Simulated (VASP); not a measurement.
# Ho4Ti (P6/mmm) in VASP: relaxation of cell and atoms with PBE

Aim: the relaxation of cell and atoms of Ho4Ti with PBE.

Program: VASP 6.6.1. These are calculated values, not measurements. Logs are shortened: lines on timing, memory, paths and dates and some standing lists are left out, and cuts for length are marked.

## Step 1: The cell of the first run

The structure is hexagonal, space group P6/mmm (No. 191). The conventional cell has a = 3.940 Å, b = 3.940 Å, c = 9.800 Å, α = 90.00°, β = 90.00°, γ = 120.00°. Within 3.0 Å of Ho (site symmetry -6m2) lie 3 Ti at 2.27 Å and 3 Ho at 2.27 Å. Ho (site symmetry 6mm) has 1 Ti at 3.03 Å and 13 Ho at 3.75 to 3.94 Å within 4.0 Å. Ti (site symmetry 6/mmm) has 8 Ho at 2.27 to 3.03 Å within 3.1 Å.

The cell was generated, and may not be a known phase.

## Step 2: Relaxation of cell and atoms, PBE

File INCAR:

```
PREC = Accurate
ENCUT = 500
EDIFF = 1E-7
ISMEAR = 0
SIGMA = 0.2
LREAL = F
LASPH = T
NELM = 200
ALGO = Normal
ISIF = 3
LWAVE = F
LCHARG = F
GGA = PE
IBRION = 2
NSW = 36
EDIFFG = -0.08
GGA_COMPAT = F
NELMIN = 4
LMAXMIX = 6
```

File KPOINTS:

```
Automatic mesh
0
Gamma
  5 5 2
```

File POSCAR:

```
Ho4Ti
1.0
    3.9402474500      0.0000000000      0.0000000000
   -1.9701237200      3.4123543900      0.0000000000
    0.0000000000      0.0000000000      9.7996093400
Ho Ti
4 1
Direct
    0.3333333300      0.6666666700      0.5000000000
    0.6666666700      0.3333333300      0.5000000000
    0.0000000000      0.0000000000      0.1912099000
    0.0000000000      0.0000000000      0.8087901000
    0.0000000000      0.0000000000      0.5000000000
```

Potentials or basis: VASP PAW PBE potentials, release 64 (Ho_3, Ti_sv), 4f in core.

The run is started by

```console
> cat potpaw_PBE.64/Ho_3/POTCAR potpaw_PBE.64/Ti_sv/POTCAR > POTCAR
> mpirun -np 1 vasp_std > vasp.out
```

OUTCAR:

```text
PREC = Accurate
   ENCUT = 500
   EDIFF = 1E-7
   ISMEAR = 0
   LREAL = F
   LASPH = T
   NELM = 200
   ISIF = 3
   GGA = PE
   IBRION = 2
   NSW = 36
   EDIFFG = -0.08
   NELMIN = 4

 ion  position               nearest neighbor table
   1  0.333  0.667  0.500-   5 2.27   2 2.27   2 2.27   5 2.27   5 2.27   2 2.27   4 3.79   3 3.79
                             3 3.79   4 3.79   3 3.79   4 3.79
   2  0.667  0.333  0.500-   5 2.27   1 2.27   1 2.27   5 2.27   5 2.27   1 2.27   4 3.79   3 3.79
                             4 3.79   3 3.79   4 3.79   3 3.79
   3  0.000  0.000  0.191-   5 3.03   4 3.75   1 3.79   2 3.79   1 3.79   2 3.79   2 3.79   1 3.79

   4  0.000  0.000  0.809-   5 3.03   3 3.75   1 3.79   2 3.79   1 3.79   2 3.79   2 3.79   1 3.79

   5  0.000  0.000  0.500-   1 2.27   2 2.27   1 2.27   2 2.27   2 2.27   1 2.27   3 3.03   4 3.03

  LATTYP: Found a hexagonal cell.
 ALAT       =     3.9402474500
 C/A-ratio  =     2.4870542940

  Lattice vectors:

 A1 = (   3.9402474500,   0.0000000000,   0.0000000000)
 A2 = (  -1.9701237200,   3.4123543900,   0.0000000000)
 A3 = (   0.0000000000,   0.0000000000,   9.7996093400)

Analysis of symmetry for initial positions (statically):
=====================================================================
 Subroutine PRICEL returns:
 Original cell was already a primitive cell.

 Routine SETGRP: Setting up the symmetry group for a
 hexagonal supercell.

 Subroutine GETGRP returns: Found 24 space group operations
 (whereof 24 operations were pure point group operations)
 out of a pool of 24 trial point group operations.

The static configuration has the point symmetry D_6h.

Analysis of symmetry for dynamics (positions and initial velocities):
=====================================================================
 Subroutine PRICEL returns:
 Original cell was already a primitive cell.

 Routine SETGRP: Setting up the symmetry group for a
 hexagonal supercell.

 Subroutine GETGRP returns: Found 24 space group operations
 (whereof 24 operations were pure point group operations)
 out of a pool of 24 trial point group operations.

The dynamic configuration has the point symmetry D_6h.

 Subroutine INISYM returns: Found 24 space group operations
 (whereof 24 operations are pure point group operations),
 and found     1 'primitive' translations

----------------------------------------------------------------------------------------

                                     Primitive cell

  volume of cell :     131.7609

  direct lattice vectors                    reciprocal lattice vectors
     3.940247450  0.000000000  0.000000000     0.253791167  0.146526398  0.000000000
    -1.970123720  3.412354390  0.000000000     0.000000000  0.293052797  0.000000000
[... 65 lines left out ...]
   NGXF,Y,Z  is equivalent  to a cutoff of  25.32, 25.32, 24.43 a.u.
 SYSTEM =  unknown system
   PREC   = accura    normal or accurate (medium, high low for compatibility)
   ISTART =      0    job   : 0-new  1-cont  2-samecut
   ICHARG =      2    charge: 1-file 2-atom 10-const
   ISPIN  =      1    spin polarized calculation?
   LNONCOLLINEAR =      F non collinear calculations
   LSORBIT =      F    spin-orbit coupling
   LASPH  =      T    aspherical Exc in radial PAW
   ENCUT  =  500.0 eV  36.75 Ry    6.06 a.u.   7.18  7.18 17.87*2*pi/ulx,y,z
   NELM   =    200;   NELMIN=  4; NELMDL= -5     # of ELM steps
   EDIFF  = 0.1E-06   stopping-criterion for ELM
   LREAL  =      F    real-space projection
   EDIFFG = -.8E-01   stopping-criterion for IOM
   NSW    =     36    number of steps for IOM
   IBRION =      2    ionic relax: 0-MD 1-quasi-New 2-CG
   NFREE  =      1    steps in history (QN), initial steepest desc. (CG)
   ISIF   =      3    stress and relaxation
   ISYM   =      2    0-nonsym 1-usesym 2-fastsym
   POTIM  = 0.5000    time-step for ionic-motion
   TEBEG  =    0.0;   TEEND  =   0.0 temperature during run
   PSTRESS=    0.0 pullay stress
   NELECT =      48.0000    total number of electrons
   NUPDOWN=      -1.0000    fix difference up-down
   EMIN   =  10.00;   EMAX   =-10.00  energy-range for DOS
   EFERMI =   0.00;   METHOD = LEGACY
   ISMEAR =     0;   SIGMA  =   0.20  broadening in eV -4-tet -1-fermi 0-gaus
   EFERMI_NEDOS =   21; number of points for ismear=-14 and -15
   IALGO  =     38    algorithm
   IMIX   =      4    mixing-type and parameters
     AMIX     =   0.40;   BMIX     =  1.00
     AMIX_MAG =   1.60;   BMIX_MAG =  1.00
  volume/ion in A,a.u.               =      26.35       177.83
  Fermi-wavevector in a.u.,A,eV,Ry     =   1.169212  2.209490 18.599923  1.367056
  Thomas-Fermi vector in A             =   2.305688
   LORBIT       =      0    0 simple, 1 ext, 2 COOP (PROOUT), +10 PAW based schemes
   GGA     = PE    functional components
   LHFCALC =     F    Hartree Fock is set to
   AEXX    =    0.0000 exact exchange contribution
   IVDW    =     0    specifies the selected vdW correction
   LEPSILON=     F    determine dielectric tensor
   LRPA    =     F    only Hartree local field effects (RPA)
 conjugate gradient relaxation of ions
 non-spin polarized calculation
 Gauss-broadening in eV      SIGMA  =   0.20
  energy-cutoff  :      500.00
  volume of cell :      131.76
 maximum number of plane-waves:      3360
 NGX is ok and might be reduce to    30
   NGX = 15   NGY = 15   NGZ = 35

--------------------------------------- Ionic step        1  -------------------------------------------

 number of electron      48.0000010 magnetization

 Free energy of the ion-electron system (eV)
  ---------------------------------------------------
  ext. energy  EPLUGINS =         0.00000000
  ---------------------------------------------------
  free energy    TOTEN  =       -10.86193934 eV

  energy without entropy =      -10.69731477  energy(sigma->0) =      -10.77962705

 E-fermi :   3.5874     XC(G=0):  -9.9269

 val. band max:        3.5278523715   @ k =   0.4000  -0.0000   0.0000
 cond. band min:       3.6041123613   @ k =   0.2000  -0.0000   0.5000
 fundamental gap:      0.0762599898
 Fermi energy:         3.5874226171

 k-point     1 :       0.0000    0.0000    0.0000
  band No.  band energies     occupation
      1     -52.0543      2.00000
      2     -29.5161      2.00000
      3     -29.5161      2.00000
      4     -28.2602      2.00000
      5     -23.4020      2.00000
      6     -23.4020      2.00000
[... 610 lines left out ...]
--------------------------------------- Ionic step        9  -------------------------------------------

 number of electron      48.0000008 magnetization

 Free energy of the ion-electron system (eV)
  ---------------------------------------------------
  ext. energy  EPLUGINS =         0.00000000
  ---------------------------------------------------
  free energy    TOTEN  =       -21.20039487 eV

  energy without entropy =      -20.98510059  energy(sigma->0) =      -21.09274773

 E-fermi :   1.6000     XC(G=0):  -8.1749

 val. band max:        1.5790047672   @ k =   0.2000  -0.0000   0.5000
 cond. band min:       1.6030709415   @ k =   0.4000  -0.0000   0.5000
 fundamental gap:      0.0240661742
 Fermi energy:         1.5999933020

 k-point     1 :       0.0000    0.0000    0.0000
  band No.  band energies     occupation
      1     -54.6559      2.00000
      2     -31.0204      2.00000
      3     -31.0204      2.00000
      4     -31.0092      2.00000
      5     -23.3581      2.00000
      6     -23.3364      2.00000
[... 331 lines left out ...]
  FREE ENERGIE OF THE ION-ELECTRON SYSTEM (eV)
  ---------------------------------------------------
  free  energy   TOTEN  =       -21.2003948660 eV

  energy  without entropy=      -20.9851005948  energy(sigma->0) =      -21.09274773

 reached required accuracy - stopping structural energy minimisation
```

OSZICAR:

```text
N       E                     dE             d eps       ncg     rms          rms(c)
DAV:   1     0.560188163575E+03    0.56019E+03   -0.21740E+04   672   0.169E+03
DAV:   2     0.594911585546E+02   -0.50070E+03   -0.49036E+03   788   0.892E+02
DAV:   3    -0.169528520930E+02   -0.76444E+02   -0.70798E+02   976   0.288E+02
[... 265 lines left out ...]
DAV:  14    -0.212003942102E+02   -0.43351E-06   -0.43823E-06   464   0.348E-03    0.709E-04
DAV:  15    -0.212003944746E+02   -0.26436E-06   -0.28245E-06   436   0.319E-03    0.281E-04
DAV:  16    -0.212003946504E+02   -0.17582E-06   -0.18752E-06   436   0.206E-03    0.225E-04
DAV:  17    -0.212003947700E+02   -0.11965E-06   -0.12924E-06   436   0.210E-03    0.129E-04
DAV:  18    -0.212003948660E+02   -0.95933E-07   -0.93210E-07   424   0.147E-03
   9 F= -.21200395E+02 E0= -.21092748E+02  d E =-.378511E-02
```

Run time: 14 min. Hardware: 1 thread of Intel Xeon Platinum 8259CL at 2.50GHz (Skylake/Cascade Lake), shared host; peak memory 0.27 GiB.

What came out:

```
Free energy                           : -21.2004 eV
Relaxed volume                        : 41.34 Å³/atom
Relaxed cell                          : a = 5.279 Å, b = 5.279 Å, c = 8.565 Å, α = 90.00°, β = 90.00°, γ = 120.00°
Space group after relaxing (to 0.1 Å) : P6/mmm (No. 191)
Energy gained by relaxing             : 2067.7 meV/atom
Ionic steps                           : 9
Pressure after relaxing               : 0.1 GPa
Largest force after relaxing          : 0.028 eV/Å
Band gap on the k mesh                : zero (bands 24 and 25 overlap by 0.25 eV)
```

Forces on the atoms (eV/Å):
```
Ho   0.000  0.000  0.000
Ho   0.000  0.000  0.000
Ho   0.000  0.000  0.028
Ho   0.000  0.000 -0.028
Ti   0.000  0.000  0.000
```

The path:
```
step  energy change (eV)  largest force (eV/Å)  pressure (GPa)  volume (Å³)
   1              0.0000                0.2079           37.77       131.76
   2             -9.0243                1.1854           -4.85       273.81
   3             -9.6114                0.7720           -0.75       209.19
   4             -9.7376                0.9508           -2.44       227.35
   5             -9.7376                0.9313           -2.27       225.21
   6            -10.3041                0.3083           -0.39       208.91
   7            -10.3343                0.0569            0.23       205.09
   8            -10.3347                0.0189            0.32       204.57
   9            -10.3385                0.0284            0.09       206.68
```

Final structure:
```xyz
5
Lattice="5.2787 0.0000 0.0000 -2.6394 4.5715 0.0000 0.0000 0.0000 8.5648" Properties=species:S:1:pos:R:3 pbc="T T T"
Ho    0.0000    3.0477    4.2824
Ho    2.6394    1.5238    4.2824
Ho    0.0000    0.0000    1.6818
Ho    0.0000    0.0000    6.8830
Ti    0.0000    0.0000    4.2824
```

Levels at points of the mesh, in eV from the Fermi level:
| k point | band 21 | band 22 | band 23 | band 24 | band 25 | band 26 | band 27 | band 28 |
| --- | --- | --- | --- | --- | --- | --- | --- | --- |
| (0.00, 0.00, 0.00) | -0.46 | -0.46 | -0.28 | -0.28 | 0.32 | 0.32 | 0.42 | 0.42 |
| (0.00, 0.00, 0.50) | -0.67 | -0.10 | -0.10 | 0.13 | 0.18 | 0.18 | 0.36 | 0.53 |

Caveat: the k points lie up to 0.37 Å⁻¹ apart in the final cell; the volume moved by over 15 % at a fixed basis, so the end points are rough; the highest band is partly filled, so the run has too few bands; spin-orbit coupling is left out, which moves the levels of the heavy elements; the 4f electrons are frozen in the core, so they carry no moment and show no levels.

The gap in the log of VASP goes by the Fermi energy; the results here count the filled bands.